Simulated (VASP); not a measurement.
A run of VASP 6.6.1:

File INCAR:

```
ALGO = Fast ; DIPOL = 0.5 0.5 0.498
EDIFF = 1E-6 ; ENCUT = 520
GGA = PE ; IDIPOL = 3
ISIF = 2 ; ISMEAR = 0
IVDW = 12 ; LASPH = True
LCHARG = False ; LDIPOL = True
LREAL = False ; LWAVE = False
NBANDS = 24 ; NELM = 100
PREC = Accurate ; SIGMA = 0.02
```

File KPOINTS:

```
k-points
0
Gamma
  9 9 1
```

File POSCAR:

```
SiSnF2
1.0
    4.5319624950      0.0000000000      0.0000000000
   -2.2659812475      3.8478378919      0.0000000000
    0.0000000000      0.0000000000     32.0000000000
Si Sn F
1 1 2
Direct
    0.3324111242      0.6648222484      0.5104219911
    0.6678896795      0.3357793591      0.4900081568
    0.3313111393      0.6626222785      0.5616165362
    0.6683880570      0.3367761140      0.4292033158
```

Potentials or basis: VASP PAW PBE potentials, release 64 (Si, Sn_d, F).

The run is started by

```bash
$ cat potpaw_PBE.64/Si/POTCAR potpaw_PBE.64/Sn_d/POTCAR potpaw_PBE.64/F/POTCAR > POTCAR
$ mpirun -np 1 vasp_std > vasp.out
```

Hardware: 1 thread of AMD EPYC 9R45 (Zen 5) (shared host).

Q: Estimate the wall time of this run.

A: It took 7.5 min on 1 thread of AMD EPYC 9R45 (Zen 5), on a shared host, peak memory 0.83 GiB. Counts: scf iterations 25, k points 25.
